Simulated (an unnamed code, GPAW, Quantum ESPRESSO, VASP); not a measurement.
GaP (F-43m, 2 atoms in the cell) computed with different codes at matched settings

Self-consistent single point.

```
CELL_PARAMETERS angstrom
      0.00000     2.72500     2.72500
      2.72500     0.00000     2.72500
      2.72500     2.72500     0.00000
ATOMIC_POSITIONS crystal
  Ga 0.00000 0.00000 0.00000
  P  0.25000 0.25000 0.25000
```

Shared settings, as the unnamed code writes them: kpoints.mp_grid.grid = 5 5 5; scf.occupations.method = fermi_dirac; scf.occupations.width = 0.01 eV. Potentials and cutoffs stand in the table.

| code | model | pressure (GPa) | gap on the mesh (eV) | cutoff |
|---|---|---|---|---|
| GPAW | LDA (Perdew-Wang 92), GPAW PAW datasets LDA (gpaw-data 1.0.1) | -0.64 | 1.464 | 550 eV |
| unnamed code | LDA (PW92), default PAW files made with PBE | -2.68 | 1.437 | 420 eV |
| VASP | LDA (PZ), VASP's LDA PAW potentials (set 64) | – | 1.441 | 300 eV |
| Quantum ESPRESSO | LDA (PW92), PseudoDojo standard norm-conserving (LDA) pseudopotentials | -2.82 | 1.447 | 80 Ry |

A dash marks a value that a program does not give, or that is left out as unsure.

Gaps are read on the mesh.

The spread over the programs that give each value: pressure within 2.18 GPa; gap on the mesh within 0.027 eV.

The unnamed code's pressure is given at a fixed set of plane waves, as the other plane-wave codes print theirs; with its correction for the finite basis it is -2.63 GPa. The same LDA comes in different parametrisations, which differ slightly. In the pressure, GPAW (by 2.04) lies more than 1 GPa from the median of the plane-wave programs. The valence isn't matched: GPAW's Ga dataset keeps the 3d electrons in the frozen core (8 valence electrons in the cell), while the other three programs treat them as valence (18).

VASP's run is marked for a possible Pulay error in its stress at this cutoff; no cutoff test was made.

The starting cell has typed, rounded lattice constants, without a prior relaxation at this level.

Left out of this page: ABINIT, CP2K, Elk, FLEUR and SIESTA (not drawn, or without a comparable value).

Keys are those of the unnamed code.
